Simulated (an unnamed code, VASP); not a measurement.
**Cross-check of W2N between VASP and the unnamed code**

Wanted: the spread between two codes on one cell, functional and k mesh. The cell is taken from a series of runs on this material, whose earlier steps may have relaxed, scaled, displaced or heated it; both programs get it as it stands.

Main program and level: unnamed code; plane waves, with VASP 6.6.1 beside it; PBE.

**1. Starting point**

The cell holds 3 atoms: 1 N and 2 W. Its edges and angles: a = 2.807 Å, b = 2.807 Å, c = 29.624 Å, α = 90.0°, β = 90.0°, γ = 120.0°. Vacuum lies along c.

Structure file:

```
N W
1.0
     2.80747    0.00000    0.00000
    -1.40374    2.43134    0.00000
     0.00000    0.00000   29.62371
N W
1 2
Cartesian
  0.0000 0.0000 10.0000
  0.0000 1.6209 11.4332
  1.4037 0.8104 8.5668
```

**2. VASP: zone-centre phonons, PBE**

Second derivatives magnify differences that forces hide, and they need a tight electronic threshold.

Lines of VASP's logs that name or quote its potential files are left out.

Input file INCAR:

```
SYSTEM = W2N
PREC = Accurate
ENCUT = 600
EDIFF = 1E-08
NELM = 120
ISMEAR = 1
SIGMA = 0.2
LREAL = .FALSE.
ALGO = Normal
GGA = PE
NBANDS = 14
LASPH = .TRUE.
LORBIT = 11
LWAVE = .FALSE.
LCHARG = .FALSE.
ISIF = 2
IBRION = 8
GGA_COMPAT = .FALSE.
NELMDL = -8
KPAR = 2
```

Input file POSCAR:

```
W2N
1.0
    2.8074703605      0.0000000000      0.0000000000
   -1.4037351803      2.4313406526      0.0000000000
    0.0000000000      0.0000000000     29.6237063742
N W
1 2
Direct
    0.0000000000      0.0000000000      0.3375674831
    0.3333333333      0.6666666667      0.3859490360
    0.6666666667      0.3333333333      0.2891859302
```

Input file KPOINTS:

```
Automatic mesh
0
Gamma
18 18 1
0 0 0
```

The projector-augmented-wave data sets are N and W (PBE family, release 64).

Run with:

```bash
$ mpirun -np 2 vasp_std
```

Numbers of over 12 decimals in the logs are rounded to 6 here.

The program printed:

```text
[banner, memory and clock lines left out]
running    2 mpi-ranks, on    1 nodes
 distrk:  each k-point on    1 cores,    2 groups
 distr:  one band on    1 cores,    1 groups

 POSCAR found type information on POSCAR N W
 POSCAR found :  2 types and       3 ions
 LDA part: xc-table for (Slater+PW92), standard interpolation
 POSCAR, INCAR and KPOINTS ok, starting setup
 FFT: planning ... GRIDC
 FFT: planning ... GRID_SOFT
 FFT: planning ... GRID
 WAVECAR not read
 entering main loop
       N       E                     dE             d eps       ncg     rms          rms(c)
DAV:   1     0.127558195584E+03    0.12756E+03   -0.59294E+03  1036   0.956E+02
DAV:   2    -0.176438812106E+02   -0.14520E+03   -0.13795E+03  1860   0.195E+02
DAV:   3    -0.345480563705E+02   -0.16904E+02   -0.16523E+02  1480   0.821E+01
DAV:   4    -0.351300906583E+02   -0.58203E+00   -0.56622E+00  1538   0.171E+01
DAV:   5    -0.351462570409E+02   -0.16166E-01   -0.16129E-01  1466   0.236E+00
DAV:   6    -0.351468980746E+02   -0.64103E-03   -0.64084E-03  1604   0.373E-01
DAV:   7    -0.351469100820E+02   -0.12007E-04   -0.12007E-04  1502   0.445E-02
DAV:   8    -0.351469103755E+02   -0.29353E-06   -0.29346E-06  1614   0.519E-03    0.323E+01
DAV:   9    -0.319579215763E+02    0.31890E+01   -0.15049E+01  1534   0.278E+01    0.126E+01
DAV:  10    -0.315882479520E+02    0.36967E+00   -0.25044E+00  1418   0.128E+01    0.733E+00
DAV:  11    -0.314877313822E+02    0.10052E+00   -0.50517E-01  1478   0.583E+00    0.107E+00
DAV:  12    -0.314785636849E+02    0.91677E-02   -0.45543E-02  1330   0.163E+00    0.623E-01
DAV:  13    -0.314778462571E+02    0.71743E-03   -0.41342E-03  1398   0.468E-01    0.833E-02
DAV:  14    -0.314777199625E+02    0.12629E-03   -0.26334E-04  1374   0.138E-01    0.347E-02
[...]
DAV:  22    -0.314778035163E+02   -0.58237E-05   -0.27009E-07  1152   0.145E-03    0.276E-04
DAV:  23    -0.314778064024E+02   -0.28861E-05   -0.71809E-08  1050   0.715E-04    0.102E-04
DAV:  24    -0.314778076865E+02   -0.12842E-05   -0.35089E-08  1018   0.460E-04    0.751E-05
DAV:  25    -0.314778081263E+02   -0.43975E-06   -0.77241E-09   910   0.280E-04    0.136E-04
DAV:  26    -0.314778082393E+02   -0.11300E-06   -0.14381E-09   790   0.149E-04    0.653E-05
DAV:  27    -0.314778082679E+02   -0.28660E-07   -0.40035E-10   638   0.956E-05    0.102E-05
DAV:  28    -0.314778082920E+02   -0.24029E-07   -0.30082E-10   686   0.573E-05    0.730E-06
DAV:  29    -0.314778082961E+02   -0.41127E-08   -0.30462E-11   572   0.283E-05
   1 F= -.31477808E+02 E0= -.31478267E+02  d E =0.137501E-02
 Linear response reoptimize wavefunctions to high precision
DAV:   1    -0.314778082982E+02   -0.21751E-08   -0.45567E-12   794   0.166E-05
DAV:   2    -0.314778082982E+02    0.58208E-10    0.22314E-11   584   0.650E-06
 Linear response DOF=           4
 Linear response progress:
  Degree of freedom:   1/  4
       N       E                     dE             d eps       ncg     rms          rms(c)
RMM:   1    -0.224175861221E+00   -0.22418E+00    0.20261E-01  5782   0.317E+00
RMM:   2    -0.225339932078E+00   -0.11641E-02   -0.99621E-03  4142   0.687E-01    0.253E-01
RMM:   3    -0.226483503117E+00   -0.11436E-02   -0.12947E-03  4259   0.207E-01    0.138E-01
RMM:   4    -0.228129202215E+00   -0.16457E-02   -0.56704E-04  3922   0.154E-01    0.267E-02
RMM:   5    -0.228073426963E+00    0.55775E-04   -0.40315E-05  4630   0.411E-02    0.430E-03
RMM:   6    -0.228021728970E+00    0.51698E-04   -0.26532E-06  4606   0.874E-03    0.955E-04
RMM:   7    -0.228011272619E+00    0.10456E-04    0.14280E-07  4784   0.184E-03    0.415E-04
RMM:   8    -0.228010051903E+00    0.12207E-05   -0.32183E-08  4828   0.552E-04    0.129E-04
RMM:   9    -0.228010415903E+00   -0.36400E-06   -0.45381E-08  4900   0.215E-04    0.519E-05
RMM:  10    -0.228010318056E+00    0.97846E-07   -0.76534E-09  5002   0.825E-05    0.124E-05
RMM:  11    -0.228010260691E+00    0.57366E-07   -0.31110E-08  4718   0.470E-05    0.501E-06
RMM:  12    -0.228010324735E+00   -0.64044E-07   -0.15445E-08  4800   0.328E-05    0.133E-06
RMM:  13    -0.228010328880E+00   -0.41452E-08   -0.51034E-09  4888   0.258E-05    0.867E-07
 first order change of Fermi-energy   0.12050E-01
 force on displaced ion       1 direction 1 :  -4.527   0.000   0.000
 Linear response progress:
  Degree of freedom:   2/  4
       N       E                     dE             d eps       ncg     rms          rms(c)
RMM:   1    -0.271097723143E+00   -0.27110E+00    0.30318E-01  2219   0.336E+00
RMM:   2    -0.272963185923E+00   -0.18655E-02   -0.93304E-03  1711   0.722E-01    0.643E-01
RMM:   3    -0.273681137415E+00   -0.71795E-03   -0.17265E-03  1723   0.247E-01    0.396E-01
RMM:   4    -0.278168221359E+00   -0.44871E-02   -0.22165E-03  1817   0.226E-01    0.237E-01
RMM:   5    -0.275447372650E+00    0.27208E-02   -0.12294E-03  1819   0.166E-01    0.367E-02
RMM:   6    -0.275162949045E+00    0.28442E-03   -0.93403E-05  1636   0.565E-02    0.706E-03
RMM:   7    -0.275111206891E+00    0.51742E-04   -0.11514E-05  1896   0.140E-02    0.300E-03
RMM:   8    -0.275097527901E+00    0.13679E-04   -0.13453E-06  1879   0.317E-03    0.849E-04
RMM:   9    -0.275093765681E+00    0.37622E-05   -0.12089E-06  1869   0.105E-03    0.259E-04
RMM:  10    -0.275094977631E+00   -0.12120E-05   -0.83023E-07  1838   0.542E-04    0.160E-04
RMM:  11    -0.275095250348E+00   -0.27272E-06   -0.22003E-07  1839   0.371E-04    0.104E-04
RMM:  12    -0.275095015839E+00    0.23451E-06    0.10401E-07  1871   0.393E-04    0.614E-05
RMM:  13    -0.275094964207E+00    0.51633E-07    0.54427E-08  1927   0.230E-04    0.296E-05
RMM:  14    -0.275094935205E+00    0.29002E-07   -0.75092E-08  1899   0.143E-04    0.210E-05
RMM:  15    -0.275094835548E+00    0.99657E-07    0.57584E-08  1940   0.158E-04    0.869E-06
RMM:  16    -0.275094910432E+00   -0.74883E-07    0.61816E-09  1896   0.805E-05    0.746E-06
RMM:  17    -0.275094914057E+00   -0.36260E-08    0.10173E-08  1817   0.516E-05    0.178E-06
 first order change of Fermi-energy  -0.23123E-01
 force on displaced ion       1 direction 3 :  -0.000   0.000 -17.914
 Linear response progress:
  Degree of freedom:   3/  4
       N       E                     dE             d eps       ncg     rms          rms(c)
RMM:   1    -0.109903472075E+00   -0.10990E+00   -0.98949E-02  7698   0.202E+00
RMM:   2    -0.107153245981E+00    0.27502E-02   -0.43031E-03  7062   0.425E-01    0.198E-01
RMM:   3    -0.106084227082E+00    0.10690E-02   -0.63574E-04  7534   0.134E-01    0.117E-01
RMM:   4    -0.105472819576E+00    0.61141E-03   -0.64325E-04  7434   0.152E-01    0.188E-02
RMM:   5    -0.105488796745E+00   -0.15977E-04   -0.36608E-05  8423   0.219E-02    0.576E-03
RMM:   6    -0.105489565958E+00   -0.76921E-06   -0.34308E-06  8290   0.779E-03    0.479E-03
RMM:   7    -0.105489232489E+00    0.33347E-06   -0.20140E-06  7981   0.358E-03    0.908E-04
RMM:   8    -0.105488269622E+00    0.96287E-06    0.30573E-07  8824   0.131E-03    0.198E-04
RMM:   9    -0.105487925945E+00    0.34368E-06    0.14091E-07  8926   0.340E-04    0.894E-05
RMM:  10    -0.105487782580E+00    0.14336E-06    0.13791E-08  8733   0.142E-04    0.244E-05
RMM:  11    -0.105487774182E+00    0.83983E-08   -0.26289E-08  9175   0.582E-05    0.637E-06
 first order change of Fermi-energy   0.17235E-03
 force on displaced ion       2 direction 1 :  -3.825   0.001   0.001
 Linear response progress:
  Degree of freedom:   4/  4
       N       E                     dE             d eps       ncg     rms          rms(c)
RMM:   1    -0.160652279704E+00   -0.16065E+00   -0.92535E-02  1817   0.198E+00
RMM:   2    -0.157473966498E+00    0.31783E-02   -0.52963E-03  1609   0.481E-01    0.512E-01
RMM:   3    -0.157424078196E+00    0.49888E-04   -0.55064E-04  1802   0.129E-01    0.302E-01
RMM:   4    -0.160587835823E+00   -0.31638E-02   -0.23940E-03  2078   0.221E-01    0.274E-01
RMM:   5    -0.157475596342E+00    0.31122E-02   -0.14238E-03  2004   0.166E-01    0.281E-02
RMM:   6    -0.157476456770E+00   -0.86043E-06   -0.38436E-05  1818   0.353E-02    0.831E-03
RMM:   7    -0.157452367382E+00    0.24089E-04   -0.50838E-06  1859   0.129E-02    0.226E-03
RMM:   8    -0.157448487174E+00    0.38802E-05    0.99967E-07  1888   0.347E-03    0.695E-04
RMM:   9    -0.157447100940E+00    0.13862E-05    0.17733E-06  1914   0.101E-03    0.275E-04
RMM:  10    -0.157445912826E+00    0.11881E-05   -0.49174E-07  1867   0.434E-04    0.777E-05
RMM:  11    -0.157445927675E+00   -0.14849E-07    0.10964E-08  1943   0.194E-04    0.518E-05
RMM:  12    -0.157446119322E+00   -0.19165E-06   -0.32624E-07  1826   0.147E-04    0.244E-05
RMM:  13    -0.157446484278E+00   -0.36496E-06   -0.25608E-07  1897   0.145E-04    0.204E-05
RMM:  14    -0.157446531052E+00   -0.46773E-07   -0.21448E-08  1902   0.598E-05    0.704E-06
RMM:  15    -0.157446569908E+00   -0.38857E-07    0.63392E-08  1888   0.469E-05    0.562E-06
RMM:  16    -0.157446604393E+00   -0.34485E-07    0.58876E-10  1883   0.404E-05    0.236E-06
RMM:  17    -0.157446622386E+00   -0.17992E-07   -0.78798E-09  1771   0.315E-05    0.161E-06
RMM:  18    -0.157446622829E+00   -0.44378E-09   -0.82232E-10  1772   0.148E-05    0.729E-07
 first order change of Fermi-energy  -0.51770E+00
 force on displaced ion       2 direction 3 :  -0.000   0.000 -11.104
 Linear response finished
```

Hardware: 2 MPI ranks of Intel Xeon 6975P-C (Granite Rapids), shared host.

From OUTCAR (step 2):

```text
ion  position               nearest neighbor table
   1  0.000  0.000  0.338-   2 2.16   3 2.16   2 2.16   3 2.16   2 2.16   3 2.16
   2  0.333  0.667  0.386-   1 2.16   1 2.16   1 2.16   3 3.29   3 3.29   3 3.29
   3  0.667  0.333  0.289-   1 2.16   1 2.16   1 2.16   2 3.29   2 3.29   2 3.29

  LATTYP: Found a hexagonal cell.
 ALAT       =     2.8074703605
 C/A-ratio  =    10.5517432316

 Subroutine GETGRP returns: Found 12 space group operations
 (whereof  6 operations were pure point group operations)

The static configuration has the point symmetry C_3v.
 The point group associated with its full space group is D_3d.

 Found     37 irreducible k-points:

   k-points           NKPTS =     37   k-points in BZ     NKDIM =     37   number of bands    NBANDS=     14

   dimension x,y,z NGX =    24 NGY =   24 NGZ =  240
   dimension x,y,z NGXF=    48 NGYF=   48 NGZF=  480

   ENCUT  =  600.0 eV  44.10 Ry    6.64 a.u.   5.61  5.61 59.17*2*pi/ulx,y,z

   NELECT =      17.0000    total number of electrons

 k-points in reciprocal lattice and weights: Automatic mesh
   0.00000000  0.00000000  0.00000000       0.003
   0.05555556  0.00000000  0.00000000       0.019
   0.11111111  0.00000000  0.00000000       0.019
   0.16666667  0.00000000  0.00000000       0.019
   0.22222222 -0.00000000  0.00000000       0.019
   0.27777778  0.00000000  0.00000000       0.019
   0.33333333  0.00000000  0.00000000       0.019
   0.38888889 -0.00000000  0.00000000       0.019
   0.44444444 -0.00000000  0.00000000       0.019
[...]
0.33333333  0.27777778  0.00000000       0.037
   0.33333333  0.33333333  0.00000000       0.006

 average (electrostatic) potential at core
       1 -73.4239       2 -49.0627       3 -49.0627

  Total       -1.8376499     -1.8376499     -0.0949003      0.0000000      0.0000000      0.0000000
  in kB      -14.5603888    -14.5603888     -0.7519308      0.0000000      0.0000000      0.0000000
  external PRESSURE =      -9.9575695 kB  Pullay stress =       0.0000000 kB

  energy-cutoff  :      600.00
  volume of cell :      202.21
      direct lattice vectors                 reciprocal lattice vectors
     2.807470360  0.000000000  0.000000000     0.356192540  0.205647859  0.000000000
    -1.403735180  2.431340653  0.000000000     0.000000000  0.411295718  0.000000000
     0.000000000  0.000000000 29.623706374     0.000000000  0.000000000  0.033756748

 POSITION                                       TOTAL-FORCE (eV/Angst)
 -----------------------------------------------------------------------------------
      0.00000      0.00000     10.00000        -0.000000      0.000000      0.000000
     -0.00000      1.62089     11.43324        -0.000000     -0.000000     -0.020876
      1.40374      0.81045      8.56676         0.000000      0.000000      0.020876
 -----------------------------------------------------------------------------------
    total drift:                               -0.000000     -0.000000     -0.000004

 Eigenvectors and eigenvalues of the dynamical matrix
 ----------------------------------------------------

   1 f  =   18.019225 THz   113.218130 2PiTHz  601.056649 cm-1    74.521493 meV
             X         Y         Z           dx          dy          dz
      0.000000  0.000000 10.000000    -0.000000   -0.000000    0.981360
     -0.000000  1.620894 11.433241    -0.000000   -0.000000   -0.135889
      1.403735  0.810447  8.566759     0.000000    0.000000   -0.135889

   2 f  =    9.057318 THz    56.908808 2PiTHz  302.119609 cm-1    37.458041 meV
             X         Y         Z           dx          dy          dz
      0.000000  0.000000 10.000000     0.452439   -0.871019    0.000000
     -0.000000  1.620894 11.433241    -0.062378    0.120088    0.000000
      1.403735  0.810447  8.566759    -0.062378    0.120088   -0.000000

   3 f  =    9.057318 THz    56.908808 2PiTHz  302.119609 cm-1    37.458041 meV
             X         Y         Z           dx          dy          dz
      0.000000  0.000000 10.000000    -0.871019   -0.452439    0.000000
     -0.000000  1.620894 11.433241     0.120088    0.062378    0.000000
      1.403735  0.810447  8.566759     0.120088    0.062378   -0.000000

   4 f  =    4.186844 THz    26.306719 2PiTHz  139.658097 cm-1    17.315389 meV
             X         Y         Z           dx          dy          dz
      0.000000  0.000000 10.000000     0.000000   -0.000000    0.000000
     -0.000000  1.620894 11.433241    -0.000000    0.000000   -0.707107
      1.403735  0.810447  8.566759     0.000000   -0.000000    0.707107

   5 f  =    2.676801 THz    16.818838 2PiTHz   89.288480 cm-1    11.070356 meV
             X         Y         Z           dx          dy          dz
      0.000000  0.000000 10.000000     0.000000   -0.000000   -0.000000
     -0.000000  1.620894 11.433241    -0.325943    0.627504   -0.000000
      1.403735  0.810447  8.566759     0.325943   -0.627504   -0.000000

   6 f  =    2.676801 THz    16.818838 2PiTHz   89.288480 cm-1    11.070356 meV
             X         Y         Z           dx          dy          dz
      0.000000  0.000000 10.000000     0.000000   -0.000000    0.000000
     -0.000000  1.620894 11.433241    -0.627504   -0.325943   -0.000000
      1.403735  0.810447  8.566759     0.627504    0.325943    0.000000

   7 f/i=    0.001360 THz     0.008545 2PiTHz    0.045363 cm-1     0.005624 meV
             X         Y         Z           dx          dy          dz
      0.000000  0.000000 10.000000     0.005754   -0.191288   -0.000000
     -0.000000  1.620894 11.433241     0.020869   -0.693724   -0.000000
      1.403735  0.810447  8.566759     0.020869   -0.693724   -0.000000

   8 f/i=    0.001360 THz     0.008545 2PiTHz    0.045363 cm-1     0.005624 meV
             X         Y         Z           dx          dy          dz
      0.000000  0.000000 10.000000    -0.191288   -0.005754    0.000000
     -0.000000  1.620894 11.433241    -0.693724   -0.020869    0.000000
      1.403735  0.810447  8.566759    -0.693724   -0.020869    0.000000

   9 f/i=    0.012020 THz     0.075524 2PiTHz    0.400944 cm-1     0.049711 meV
             X         Y         Z           dx          dy          dz
      0.000000  0.000000 10.000000    -0.000000    0.000000   -0.192176
     -0.000000  1.620894 11.433241    -0.000000    0.000000   -0.693927
      1.403735  0.810447  8.566759    -0.000000    0.000000   -0.693927

 ELASTIC MODULI CONTR FROM IONIC RELAXATION (kBar)
 Direction    XX          YY          ZZ          XY          YZ          ZX
 --------------------------------------------------------------------------------
 XX        -347.8725   -318.4991   -378.7634      0.0000     28.9616     -0.0000
 YY        -318.4991   -347.8725   -378.7634      0.0000    -28.9616      0.0000
 ZZ        -378.7634   -378.7634   -430.5756      0.0000      0.0000      0.0000
 XY           0.0000      0.0000      0.0000    -14.6867      0.0000     42.5775
 YZ          28.9616    -28.9616      0.0000      0.0000    -57.1111      0.0000
 ZX          -0.0000      0.0000      0.0000     42.5775      0.0000   -123.4343
 --------------------------------------------------------------------------------
```

This run has no spin polarisation, so a moment on W, if there is one, isn't seen. Its electron count is odd, so without a moment it is a metal by construction. The data set W keeps the semicore shell frozen, which is cheaper and a little less accurate.

[end of part 1 of 2]

[Lines on the potential files, build, host, timing and source positions are cut from VASP's logs without a mark.]

[Logs are printed without paths, hosts, clocks, repeated set-up lines and the standing remarks that a program may print on its own settings, such as how far it seeks lower states.]

[Hosts, paths, dates, database ids (printed as entryN), source tags and the programs' standing remarks are cut or masked in the printed files.]

[VASP runs that did not converge can be left out without a line of their own.]
